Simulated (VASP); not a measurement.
These are AM05 GGA, VASP's PBE PAW potentials (set 64) (plane waves; VASP) values and carry that method's errors.

Input for VASP

**INCAR**
```
ALGO = Normal
EDIFF = 1E-7
ENCUT = 520
GGA = AM
ISIF = 2
ISMEAR = 1
LASPH = .True.
LCHARG = .False.
LMAXMIX = 4
LREAL = .False.
LWAVE = .False.
NELM = 100
PREC = Accurate
SIGMA = 0.1
SYSTEM = Ag2O
```

File KPOINTS:
```
Automatic mesh
0
Gamma
7 7 7
0 0 0
```

**POSCAR**
```
Ag2O
1
    4.7163368567     0.0000000000     0.0000000000
    0.0000000000     4.7163368567     0.0000000000
    0.0000000000     0.0000000000     4.7163368567
Ag O
4 2
Direct
  0.7500000000   0.2500000000   0.7500000000
  0.2500000000   0.7500000000   0.7500000000
  0.7500000000   0.7500000000   0.2500000000
  0.2500000000   0.2500000000   0.2500000000
  0.0000000000   0.0000000000   0.0000000000
  0.5000000000   0.5000000000   0.5000000000
```

POTCAR, in this order: Ag O (PBE.64 set). Program: vasp_std.

The run wrote:

### OUTCAR
```
 ion  position               nearest neighbor table
   1  0.750  0.250  0.750-   5 2.04   6 2.04   4 3.33   2 3.33   3 3.33   3 3.33   4 3.33   2 3.33
                             3 3.33   3 3.33   2 3.33   4 3.33   4 3.33   2 3.33
   2  0.250  0.750  0.750-   5 2.04   6 2.04   4 3.33   1 3.33   3 3.33   3 3.33   4 3.33   1 3.33
                             4 3.33   4 3.33   1 3.33   3 3.33   3 3.33   1 3.33
   3  0.750  0.750  0.250-   5 2.04   6 2.04   4 3.33   1 3.33   2 3.33   1 3.33   2 3.33   1 3.33
                             4 3.33   1 3.33   2 3.33   4 3.33   2 3.33   4 3.33
   4  0.250  0.250  0.250-   5 2.04   6 2.04   3 3.33   1 3.33   2 3.33   1 3.33   2 3.33   2 3.33
                             3 3.33   2 3.33   1 3.33   3 3.33   1 3.33   3 3.33
   5  0.000  0.000  0.000-   1 2.04   2 2.04   3 2.04   4 2.04
   6  0.500  0.500  0.500-   1 2.04   2 2.04   3 2.04   4 2.04
  LATTYP: Found a simple cubic cell.
 ALAT       =     4.7163368567
 Subroutine PRICEL returns:
 Original cell was already a primitive cell.
 Subroutine GETGRP returns: Found 48 space group operations
The static configuration has the point symmetry T_d .
 The point group associated with its full space group is O_h .
The dynamic configuration has the point symmetry T_d .
 Subroutine INISYM returns: Found 48 space group operations
 Subroutine IBZKPT returns following result:
 Found     20 irreducible k-points:

 Following reciprocal coordinates:
            Coordinates               Weight
...
```

OSZICAR:
```
       N       E                     dE             d eps       ncg     rms          rms(c)
DAV:   1     0.390792034919E+03    0.39079E+03   -0.29003E+04  1320   0.164E+03
DAV:   2    -0.381559392672E+01   -0.39461E+03   -0.38359E+03  1469   0.365E+02
DAV:   3    -0.259613701166E+02   -0.22146E+02   -0.21888E+02  1461   0.856E+01
DAV:   4    -0.262388588986E+02   -0.27749E+00   -0.27702E+00  1438   0.103E+01
DAV:   5    -0.262417176420E+02   -0.28587E-02   -0.28562E-02  1534   0.101E+00    0.216E+01
DAV:   6    -0.227551932615E+02    0.34865E+01   -0.22191E+01  1621   0.360E+01    0.128E+01
DAV:   7    -0.225089590546E+02    0.24623E+00   -0.20665E+00  1439   0.119E+01    0.917E+00
DAV:   8    -0.225950094612E+02   -0.86050E-01   -0.14018E+00  1452   0.638E+00    0.397E+00
DAV:   9    -0.224783998328E+02    0.11661E+00   -0.35208E-01  1718   0.376E+00    0.938E-01
DAV:  10    -0.224764124955E+02    0.19873E-02   -0.39477E-02  1362   0.112E+00    0.155E-01
DAV:  11    -0.224764819535E+02   -0.69458E-04   -0.55272E-04  1592   0.140E-01    0.122E-01
DAV:  12    -0.224765167455E+02   -0.34792E-04   -0.95883E-05  1452   0.786E-02    0.487E-02
DAV:  13    -0.224764938337E+02    0.22912E-04   -0.11760E-04  1913   0.811E-02    0.998E-03
DAV:  14    -0.224764952119E+02   -0.13782E-05   -0.12099E-05  1342   0.225E-02    0.839E-03
DAV:  15    -0.224764948739E+02    0.33804E-06   -0.21449E-06  1460   0.848E-03    0.836E-04
DAV:  16    -0.224764949020E+02   -0.28124E-07   -0.73330E-08   825   0.219E-03
   1 F= -.22476495E+02 E0= -.22476617E+02  d E =0.366991E-03
```

### OUTCAR
```
------------------------ aborting loop because EDIFF is reached ----------------------------------------
  FORCE on cell =-STRESS in cart. coord.  units (eV):
  Direction    XX          YY          ZZ          XY          YZ          ZX
  --------------------------------------------------------------------------------------
  Total        0.0611007      0.0611007      0.0611007      0.0000000      0.0000000      0.0000000
  in kB        0.9331303      0.9331303      0.9331303      0.0000000      0.0000000      0.0000000
  external PRESSURE =       0.9331303 kB  Pullay stress =       0.0000000 kB
  volume of cell :      104.91
      direct lattice vectors                 reciprocal lattice vectors
     4.716336857  0.000000000  0.000000000     0.212028960  0.000000000  0.000000000
     0.000000000  4.716336857  0.000000000     0.000000000  0.212028960  0.000000000
     0.000000000  0.000000000  4.716336857     0.000000000  0.000000000  0.212028960
  FREE ENERGIE OF THE ION-ELECTRON SYSTEM (eV)
  ---------------------------------------------------
  free  energy   TOTEN  =       -22.4764949020 eV

  energy  without entropy=      -22.4768618935  energy(sigma->0) =      -22.47661723
```
(Selected blocks of OUTCAR.)

The compound is Ag2O in the cuprite structure. It was relaxed first.
